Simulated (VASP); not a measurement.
Level of theory: PBE GGA, VASP's PBE PAW potentials (set 64) (plane waves; VASP).

A VASP calculation is set up with these files.

### KPOINTS
```
Automatic
0
gamma
  10 10 10
```

File POSCAR:
```
BN
1
    0.0000000000     1.8306665029     1.8306665029
    1.8306665029     0.0000000000     1.8306665029
    1.8306665029     1.8306665029     0.0000000000
B N
1 1
Direct
  0.0000000000   0.0000000000   0.0000000000
  0.2500000000   0.2500000000   0.2500000000
```

**INCAR**
```
! general
SYSTEM = BN
PREC   = Accurate
ENCUT  = 520
LREAL  = .FALSE.
LASPH  = .TRUE.

! electronic loop
EDIFF  = 1E-6
NELM   = 100
ALGO   = Normal

! smearing
ISMEAR = 0
SIGMA  = 0.05

! functional
GGA    = PE

! output
LWAVE  = .TRUE.
LCHARG = .FALSE.
```

POTCAR, in this order: B N (PBE.64 set). Program: vasp_std.

Output of the run:

OSZICAR:
```
       N       E                     dE             d eps       ncg     rms          rms(c)
DAV:   1     0.876164360319E+01    0.87616E+01   -0.51315E+03   784   0.984E+02
DAV:   2    -0.181456156314E+02   -0.26907E+02   -0.26056E+02  1080   0.168E+02
DAV:   3    -0.183476754231E+02   -0.20206E+00   -0.20206E+00   880   0.184E+01
DAV:   4    -0.183478584616E+02   -0.18304E-03   -0.18304E-03   984   0.486E-01
DAV:   5    -0.183478585210E+02   -0.59369E-07   -0.59369E-07   832   0.699E-03    0.649E+00
DAV:   6    -0.175146403243E+02    0.83322E+00   -0.34885E+00   928   0.135E+01    0.316E+00
DAV:   7    -0.174528172376E+02    0.61823E-01   -0.78316E-02   952   0.280E+00    0.186E+00
DAV:   8    -0.174393979441E+02    0.13419E-01   -0.39589E-02   912   0.181E+00    0.172E-01
DAV:   9    -0.174395836749E+02   -0.18573E-03   -0.62214E-04   776   0.254E-01    0.735E-02
DAV:  10    -0.174396651780E+02   -0.81503E-04   -0.14458E-04  1064   0.121E-01    0.150E-02
DAV:  11    -0.174396703427E+02   -0.51647E-05   -0.94860E-06   888   0.293E-02    0.746E-03
DAV:  12    -0.174396702891E+02    0.53612E-07   -0.16821E-06   400   0.107E-02
   1 F= -.17439670E+02 E0= -.17439670E+02  d E =-.189695E-16
```

### OUTCAR
```
------------------------ aborting loop because EDIFF is reached ----------------------------------------
  FORCE on cell =-STRESS in cart. coord.  units (eV):
  Direction    XX          YY          ZZ          XY          YZ          ZX
  --------------------------------------------------------------------------------------
  Total       -0.8001273     -0.8001273     -0.8001273      0.0000000      0.0000000      0.0000000
  in kB     -104.4748971   -104.4748971   -104.4748971      0.0000000      0.0000000      0.0000000
  external PRESSURE =    -104.4748971 kB  Pullay stress =       0.0000000 kB
  volume of cell :       12.27
      direct lattice vectors                 reciprocal lattice vectors
     0.000000000  1.830666503  1.830666503    -0.273124569  0.273124569  0.273124569
     1.830666503  0.000000000  1.830666503     0.273124569 -0.273124569  0.273124569
     1.830666503  1.830666503  0.000000000     0.273124569  0.273124569 -0.273124569
  FREE ENERGIE OF THE ION-ELECTRON SYSTEM (eV)
  ---------------------------------------------------
  free  energy   TOTEN  =       -17.4396702891 eV

  energy  without entropy=      -17.4396702891  energy(sigma->0) =      -17.43967029
```
(Selected blocks of OUTCAR.)

The compound is BN in the zinc blende structure. The cell is held fixed and is larger than at PBE equilibrium, so the external pressure is negative.
